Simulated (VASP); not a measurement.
Output of a VASP run:

File OSZICAR:
```
       N       E                     dE             d eps       ncg     rms          rms(c)
DAV:   1     0.109450364864E+03    0.10945E+03   -0.93869E+03  1208   0.124E+03
DAV:   2    -0.932275051947E+01   -0.11877E+03   -0.11588E+03  1557   0.217E+02
DAV:   3    -0.138988803094E+02   -0.45761E+01   -0.45290E+01  1438   0.453E+01
DAV:   4    -0.139600001859E+02   -0.61120E-01   -0.61104E-01  1711   0.566E+00
DAV:   5    -0.139606842882E+02   -0.68410E-03   -0.68410E-03  1452   0.482E-01    0.122E+01
DAV:   6    -0.137157476043E+02    0.24494E+00   -0.26606E+00  1214   0.148E+01    0.839E+00
DAV:   7    -0.135927029400E+02    0.12304E+00   -0.62526E-01  1214   0.805E+00    0.372E+00
DAV:   8    -0.135716915663E+02    0.21011E-01   -0.70759E-02  1277   0.214E+00    0.936E-01
DAV:   9    -0.135691909713E+02    0.25006E-02   -0.10775E-02  1368   0.985E-01    0.455E-01
DAV:  10    -0.135693434601E+02   -0.15249E-03   -0.13892E-03  1382   0.272E-01    0.861E-02
DAV:  11    -0.135693060578E+02    0.37402E-04   -0.24166E-04  1473   0.141E-01    0.404E-02
DAV:  12    -0.135693066836E+02   -0.62583E-06   -0.18919E-05  1326   0.352E-02    0.359E-02
DAV:  13    -0.135693066178E+02    0.65825E-07   -0.35986E-06  1311   0.122E-02
   1 F= -.13569307E+02 E0= -.13569453E+02  d E =-.135693E+02
       N       E                     dE             d eps       ncg     rms          rms(c)
DAV:   1    -0.135697982964E+02   -0.49161E-03   -0.11737E-02  1235   0.875E-01    0.143E-01
DAV:   2    -0.135695201899E+02    0.27811E-03   -0.27927E-03  1291   0.516E-01    0.921E-02
DAV:   3    -0.135694160297E+02    0.10416E-03   -0.33913E-04  1263   0.188E-01    0.427E-02
DAV:   4    -0.135694050824E+02    0.10947E-04   -0.49904E-05  1347   0.392E-02    0.184E-02
DAV:   5    -0.135694029112E+02    0.21712E-05   -0.13366E-05  1347   0.279E-02    0.195E-02
DAV:   6    -0.135694034087E+02   -0.49754E-06   -0.10623E-06   642   0.101E-02
   2 F= -.13569403E+02 E0= -.13569561E+02  d E =-.967909E-04
```

File OUTCAR:
```
------------------------ aborting loop because EDIFF is reached ----------------------------------------
  FORCE on cell =-STRESS in cart. coord.  units (eV):
  Direction    XX          YY          ZZ          XY          YZ          ZX
  --------------------------------------------------------------------------------------
  Total        0.0557627      0.0557627      0.0476375      0.0000000      0.0000000     -0.0000000
  in kB        1.1485125      1.1485122      0.9811637      0.0000000      0.0000000     -0.0000000
  external PRESSURE =       1.0927295 kB  Pullay stress =       0.0000000 kB
  volume of cell :       77.79
      direct lattice vectors                 reciprocal lattice vectors
     2.041495506 -3.535973547  0.000000000     0.244918492 -0.141403773  0.000000000
     2.041495506  3.535973547 -0.000000000     0.244918492  0.141403773  0.000000000
     0.000000000  0.000000000  5.388042823     0.000000000  0.000000000  0.185596149
  FREE ENERGIE OF THE ION-ELECTRON SYSTEM (eV)
  ---------------------------------------------------
  free  energy   TOTEN  =       -13.5694034087 eV

  energy  without entropy=      -13.5698765719  energy(sigma->0) =      -13.56956113

 reached required accuracy - stopping structural energy minimisation
```
(Selected blocks of OUTCAR.)

**POSCAR**
```
PtTe2
1
    2.0427600191    -3.5381637480    -0.0000000000
    2.0427600191     3.5381637480     0.0000000000
   -0.0000000000    -0.0000000000     5.3900766163
Te Pt
2 1
Direct
  0.3333330000   0.6666670000   0.2533207841
  0.6666670000   0.3333330000   0.7466792159
  0.0000000000   0.0000000000   0.0000000000
```

### Question
Reconstruct the remaining input files.

### Answer
This is not unique; one that fits is the input of the run itself, PBE GGA, plane waves, VASP's PBE PAW potentials (set 64).

### INCAR
```
! general
SYSTEM  = PtTe2
PREC    = Accurate
ENCUT   = 520
LREAL   = .False.   ! projection in real space or not
LASPH   = .True.   ! aspherical one-centre terms

! electronic loop
EDIFF   = 1E-6   ! SCF stop (eV)
NELM    = 100
ALGO    = Normal
LMAXMIX = 6   ! l cut-off of mixed one-centre charges

! smearing
ISMEAR  = 1   ! Methfessel-Paxton
SIGMA   = 0.1   ! width (eV)

! functional
GGA     = PE

! ions
IBRION  = 2   ! conjugate gradients
NSW     = 60   ! most ionic steps
ISIF    = 3   ! ions, shape and volume
EDIFFG  = -0.02

! output
LWAVE   = .False.
LCHARG  = .False.
```

### KPOINTS
```
Automatic
0
G
 8 8 5
```

POTCAR, in this order: Te Pt (PBE.64 set). Program: vasp_std.

The compound is PtTe2 in the 1T layered structure. This run relaxes it. Symmetry was kept, so distortions that lower it aren't found. The start is the result of an earlier pass.
